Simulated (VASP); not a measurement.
Here is the system:

Ru is modelled in the hexagonal space group P6₃/mmc (No. 194), the hcp (Mg type) structure, Pearson symbol hP2. Lattice parameters: a = b = 2.6897 Å, c = 4.2421 Å, α = β = 90.00°, γ = 120.00°. Ru on 2c is surrounded by 12 Ru at 2.629–2.690 Å (anticuboctahedral). (Neighbours: up to the widest gap in distance over summed covalent radii, below 1.35, at either atom.)

The numbers are results of PBEsol GGA, VASP's PBE PAW potentials (set 64) (plane waves; VASP), not measurements. Settings: 480 eV cut-off, 14×14×8 Γ-centred mesh, first-order Methfessel-Paxton smearing of 0.10 eV, potentials Ru_pv.

Each relaxation starts from this cell, which is not relaxed at this level: it is already compressed, at a calculated pressure of 0.84 GPa. The volume changes below are therefore smaller than those from zero pressure. Other phases were not tried.

### Question
The cell is relaxed at 2 GPa. What happens?

### Answer
The volume per atom goes from 13.29 to 13.25 Å³ (-0.3 %), and the cell becomes a = 2.687 Å, b = 2.687 Å, c = 4.237 Å, α = 90.00°, β = 90.00°, γ = 120.00°, space group P6_3/mmc.

### Question
The cell is relaxed at 10 GPa. What happens?

### Answer
The volume per atom goes from 13.29 to 12.97 Å³ (-2.4 %), and the cell becomes a = 2.667 Å, b = 2.667 Å, c = 4.211 Å, α = 90.00°, β = 90.00°, γ = 120.00°, space group P6_3/mmc.

Failed runs are left out, and for metals the shear rows, which the mesh's noise covers.

The compound is Ru in the hcp structure.
